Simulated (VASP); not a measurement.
All values below come from vdW-DF2, VASP's PBE PAW potentials (set 64) (plane waves; VASP).

Input for VASP

**POSCAR**
```
AlB2
1
    1.4970540774    -2.5929732658     0.0000000000
    1.4970540774     2.5929732658    -0.0000000000
   -0.0000000000     0.0000000000     3.2763819322
Al B
1 2
Direct
  0.0000000000   0.0000000000   0.0000000000
  0.3333330000   0.6666670000   0.5000000000
  0.6666670000   0.3333330000   0.5000000000
```

**INCAR**
```
AGGAC = 0.0
ALGO = Normal
EDIFF = 1E-6
EDIFFG = -0.02
ENCUT = 520
GGA = ML
IBRION = 2
ISIF = 3
ISMEAR = 1
LASPH = .TRUE.
LCHARG = .FALSE.
LREAL = .FALSE.
LUSE_VDW = .TRUE.
LWAVE = .FALSE.
NELM = 100
NSW = 60
PREC = Accurate
SIGMA = 0.1
SYSTEM = AlB2
ZAB_VDW = -1.8867
```

### KPOINTS
```
Automatic mesh
0
Gamma
11 11 8
0 0 0
```

POTCAR, in this order: Al B (PBE.64 set). Program: vasp_std.

Energy and stress use the plane-wave basis of the starting cell.

Task: Predict the energy per atom (σ→0), volume per atom, band gap (on the k-mesh).

Result: 
```
Property                                                    Result
------------------------  ----------------------------------------
energy per atom (σ→0)                               -4.192 eV/atom
band gap (on the k-mesh)  none (metal, semimetal or under 0.01 eV)
volume per atom                                       8.78 Å³/atom
```

### OSZICAR
```
...
DAV:   5    -0.125761670956E+02    0.31970E-06   -0.40358E-06  1584   0.133E-02
   4 F= -.12576167E+02 E0= -.12576041E+02  d E =-.563401E-03
       N       E                     dE             d eps       ncg     rms          rms(c)
DAV:   1    -0.125768044240E+02   -0.63701E-03   -0.76586E-03  1864   0.782E-01    0.564E-02
DAV:   2    -0.125766723228E+02    0.13210E-03   -0.37500E-04  1680   0.132E-01    0.286E-02
DAV:   3    -0.125766526359E+02    0.19687E-04   -0.14315E-04  1640   0.714E-02    0.948E-03
DAV:   4    -0.125766529169E+02   -0.28102E-06   -0.81925E-06  1448   0.254E-02
   5 F= -.12576653E+02 E0= -.12576544E+02  d E =-.104922E-02
```

The compound is AlB2 in the AlB2 type structure. This run relaxes it. Symmetry was kept, so distortions that lower it aren't found. The starting cell is not relaxed at this level: its pressure is 5.4 GPa, and it expands during the run. The electron count is odd and the run is not spin-polarised, which forces a metal.
